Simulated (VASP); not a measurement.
# Pb4F in VASP: single point with PBE+D3(BJ)

Aim: the single point of Pb4F with PBE+D3(BJ).

Program: VASP 6.6.1. These are calculated values, not measurements. Logs are shortened: lines on timing, memory, paths and dates and some standing lists are left out, and cuts for length are marked.

**1. The cell of the first run**

The cell holds a slab with vacuum, 5 atoms: a = 3.500 Å, b = 3.500 Å, c = 27.030 Å, α = 90.00°, β = 90.00°, γ = 60.00°.

**2. Single point, PBE+D3(BJ)**

Input file INCAR:

```
SYSTEM = Pb4F
  ALGO = Normal
  DIPOL = 0.5 0.5 0.536
  EDIFF = 1E-6
  ENCUT = 520
  GGA = PE
  IDIPOL = 3
  ISIF = 2
  ISMEAR = -1
  IVDW = 12
  LASPH = .True.
  LCHARG = .True.
  LDIPOL = .True.
  LELF = .True.
  LREAL = .False.
  LVACPOTAV = .True.
  LVHAR = .True.
  LWAVE = .False.
  NBANDS = 40
  NELM = 60
  PREC = Accurate
  SIGMA = 0.1
```

Input file KPOINTS:

```
k-points
0
Gamma
  10 10 1
  0 0 0
```

Input file POSCAR:

```
Pb4F
1.0
    3.5001785669      0.0000000000      0.0000000000
    1.7500892834      3.0312435567      0.0000000000
    0.0000000000      0.0000000000     27.0303205887
Pb F
4 1
Direct
    0.0000000000      0.0000000000      0.3329594250
    0.3333333333      0.3333333333      0.4386882425
    0.6666666667      0.6666666667      0.5436887248
    0.0000000000      0.0000000000      0.6554590282
    0.6666666667      0.6666666667      0.7071437673
```

Potentials or basis: VASP PAW PBE potentials, release 64 (Pb_d, F).

Launch:

```
cat potpaw_PBE.64/Pb_d/POTCAR potpaw_PBE.64/F/POTCAR > POTCAR
mpirun -np 1 vasp_std > vasp.out
```

OUTCAR:

```text
SYSTEM = Pb4F
   EDIFF = 1E-6
   ENCUT = 520
   GGA = PE
   ISIF = 2
   ISMEAR = -1
   IVDW = 12
   LASPH = .True.
   LREAL = .False.
   NELM = 60
   PREC = Accurate
 IVDW          = 12

 ion  position               nearest neighbor table
   1  0.000  0.000  0.333-   2 3.50   2 3.50   2 3.50
   2  0.333  0.333  0.439-   3 3.48   3 3.48   3 3.48   1 3.50   1 3.50   1 3.50
   3  0.667  0.667  0.544-   2 3.48   2 3.48   2 3.48   4 3.63   4 3.63   4 3.63
   4  0.000  0.000  0.655-   5 2.46   5 2.46   5 2.46   3 3.63   3 3.63   3 3.63
   5  0.667  0.667  0.707-   4 2.46   4 2.46   4 2.46

  LATTYP: Found a hexagonal cell.
 ALAT       =     3.5001785669
 C/A-ratio  =     7.7225547418

  Lattice vectors:

 A1 = (  -1.7500892834,  -3.0312435567,   0.0000000000)
 A2 = (   3.5001785669,   0.0000000000,   0.0000000000)
 A3 = (   0.0000000000,   0.0000000000,  27.0303205887)

Analysis of symmetry for initial positions (statically):
=====================================================================
 Subroutine PRICEL returns:
 Original cell was already a primitive cell.

 Routine SETGRP: Setting up the symmetry group for a
 hexagonal supercell.

 Subroutine GETGRP returns: Found  6 space group operations
 (whereof  6 operations were pure point group operations)
 out of a pool of 24 trial point group operations.

The static configuration has the point symmetry C_3v.

Analysis of symmetry for dynamics (positions and initial velocities):
=====================================================================
 Subroutine PRICEL returns:
 Original cell was already a primitive cell.

 Routine SETGRP: Setting up the symmetry group for a
 hexagonal supercell.

 Subroutine GETGRP returns: Found  6 space group operations
 (whereof  6 operations were pure point group operations)
 out of a pool of 24 trial point group operations.

The dynamic configuration has the point symmetry C_3v.

 Subroutine INISYM returns: Found  6 space group operations
 (whereof  6 operations are pure point group operations),
 and found     1 'primitive' translations

----------------------------------------------------------------------------------------

                                     Primitive cell

  volume of cell :     286.7888

  direct lattice vectors                    reciprocal lattice vectors
     3.500178567  0.000000000  0.000000000     0.285699710 -0.164948804  0.000000000
     1.750089283  3.031243557  0.000000000     0.000000000  0.329897608  0.000000000
[... 87 lines left out ...]
   ISYM   =      2    0-nonsym 1-usesym 2-fastsym
   POTIM  = 0.5000    time-step for ionic-motion
   TEBEG  =    0.0;   TEEND  =   0.0 temperature during run
   PSTRESS=    0.0 pullay stress
   NELECT =      63.0000    total number of electrons
   NUPDOWN=      -1.0000    fix difference up-down
   EMIN   =  10.00;   EMAX   =-10.00  energy-range for DOS
   EFERMI =   0.00;   METHOD = LEGACY
   ISMEAR =    -1;   SIGMA  =   0.10  broadening in eV -4-tet -1-fermi 0-gaus
   EFERMI_NEDOS =   21; number of points for ismear=-14 and -15
   IALGO  =     38    algorithm
   IMIX   =      4    mixing-type and parameters
     AMIX     =   0.40;   BMIX     =  1.00
     AMIX_MAG =   1.60;   BMIX_MAG =  1.00
  volume/ion in A,a.u.               =      57.36       387.07
  Fermi-wavevector in a.u.,A,eV,Ry     =   0.987797  1.866665 13.275782  0.975742
  Thomas-Fermi vector in A             =   2.119277
   LORBIT       =      0    0 simple, 1 ext, 2 COOP (PROOUT), +10 PAW based schemes
   GGA     = PE    functional components
   LHFCALC =     F    Hartree Fock is set to
   AEXX    =    0.0000 exact exchange contribution
   IVDW    =    12    specifies the selected vdW correction
   LEPSILON=     F    determine dielectric tensor
   LRPA    =     F    only Hartree local field effects (RPA)
 non-spin polarized calculation
  energy-cutoff  :      520.00
  volume of cell :      286.79
 maximum number of plane-waves:      7805
 NGX is ok and might be reduce to    28
   NGX = 13   NGY = 13   NGZ =101

 dipolmoment           0.000000      0.000000     -0.150821 electrons x Angstroem

 number of electron      63.0000003 magnetization

 dipolmoment           0.000000      0.000000      0.137972 electrons x Angstroem

 Free energy of the ion-electron system (eV)
  ---------------------------------------------------
  ext. energy  EPLUGINS =         0.00000000
  ---------------------------------------------------
  free energy    TOTEN  =       -18.56006623 eV

  energy without entropy =      -18.48702569  energy(sigma->0) =      -18.52354596

 E-fermi :   0.2618     XC(G=0):  -5.1221

 val. band max:        0.2253737767   @ k =  -0.4000   0.2000   0.0000
 cond. band min:       0.5255569747   @ k =   0.4000   0.0000   0.0000
 fundamental gap:      0.3001831979
 Fermi energy:         0.2617940775

 k-point     1 :       0.0000    0.0000    0.0000
  band No.  band energies     occupation
      1     -22.8660      2.00000
      2     -17.0078      2.00000
      3     -17.0020      2.00000
      4     -17.0020      2.00000
      5     -16.8262      2.00000
      6     -16.8262      2.00000
[... 591 lines left out ...]
     39       3.8487      0.00000
     40       4.3544      0.00000

------------------------ aborting loop because EDIFF is reached ----------------------------------------

 Edisp (eV)   -1.34289

 E8    (eV) :    -0.6859

  FORCE on cell =-STRESS in cart. coord.  units (eV):
  Direction    XX          YY          ZZ          XY          YZ          ZX
  --------------------------------------------------------------------------------------
  -------------------------------------------------------------------------------------
  Total       0.22066     0.22066    -0.41728    -0.00000     0.00000    -0.00000
  in kB       1.23274     1.23274    -2.33120    -0.00000     0.00000    -0.00000
  external pressure =        0.04 kB  Pullay stress =        0.00 kB

 VOLUME and BASIS-vectors are now :
 -----------------------------------------------------------------------------
  energy-cutoff  :      520.00
  volume of cell :      286.79
      direct lattice vectors                 reciprocal lattice vectors
     3.500178567  0.000000000  0.000000000     0.285699710 -0.164948804  0.000000000
     1.750089283  3.031243557  0.000000000     0.000000000  0.329897608  0.000000000
     0.000000000  0.000000000 27.030320589     0.000000000  0.000000000  0.036995492

 POSITION                                       TOTAL-FORCE (eV/Angst)
 -----------------------------------------------------------------------------------
      0.00000      0.00000      9.00000        -0.000000      0.000000      0.093203
      1.75009      1.01041     11.85788        -0.000000     -0.000000     -0.087871
      3.50018      2.02083     14.69608         0.000000      0.000000      0.007259
      0.00000      0.00000     17.71727         0.000000      0.000000     -0.020698
      3.50018      2.02083     19.11432         0.000000      0.000000      0.008107
 -----------------------------------------------------------------------------------
    total drift:                               -0.000001     -0.000000     -0.001059

  FREE ENERGIE OF THE ION-ELECTRON SYSTEM (eV)
  ---------------------------------------------------
  free  energy   TOTEN  =       -19.9029550751 eV

  energy  without entropy=      -19.8299145351  energy(sigma->0) =      -19.86643481

 vacuum level on the upper side and lower side of the slab         6.515         4.162
```

stdout:

```text
POSCAR found type information on POSCAR PbF
 POSCAR found :  2 types and       5 ions
 scaLAPACK will be used
 LDA part: xc-table for (Slater+PW92), standard interpolation
 POSCAR, INCAR and KPOINTS ok, starting setup
 FFT: planning ... GRIDC
 FFT: planning ... GRID_SOFT
 FFT: planning ... GRID
 WAVECAR not read
 entering main loop
 -----------------------------------------------------------------------------
|                                                                             |
|           W    W    AA    RRRRR   N    N  II  N    N   GGGG   !!!           |
|           W    W   A  A   R    R  NN   N  II  NN   N  G    G  !!!           |
|           W    W  A    A  R    R  N N  N  II  N N  N  G       !!!           |
|           W WW W  AAAAAA  RRRRR   N  N N  II  N  N N  G  GGG   !            |
|           WW  WW  A    A  R   R   N   NN  II  N   NN  G    G                |
|           W    W  A    A  R    R  N    N  II  N    N   GGGG   !!!           |
|                                                                             |
|     Did not find any points to average over, which means that no vacuum     |
|     field-free region was found. Please increase the size of  your cell     |
|     in the dimension of the dipole correction to obtain accurate            |
|     workfunction values.                                                    |
|                                                                             |
 -----------------------------------------------------------------------------
```

Run time: 11 min. Hardware: 1 thread of AMD EPYC 7R43 (Zen 3), shared host; peak memory 0.43 GiB.

Results:

- Free energy: -19.9030 eV
- Largest force: 0.093 eV/Å
- Band gap on the k mesh: zero (an odd number of electrons rules out a gap without spin polarisation)
- Dispersion energy per atom: -0.269 eV

Forces on the atoms (eV/Å):
```
Pb   0.000  0.000  0.093
Pb   0.000  0.000 -0.088
Pb   0.000  0.000  0.007
Pb   0.000  0.000 -0.021
F    0.000  0.000  0.008
```

Caveat: spin-orbit coupling is left out, which moves the levels of the heavy elements; an odd number of electrons without spin polarisation forces a metal; a magnetic or distorted state may lie lower.
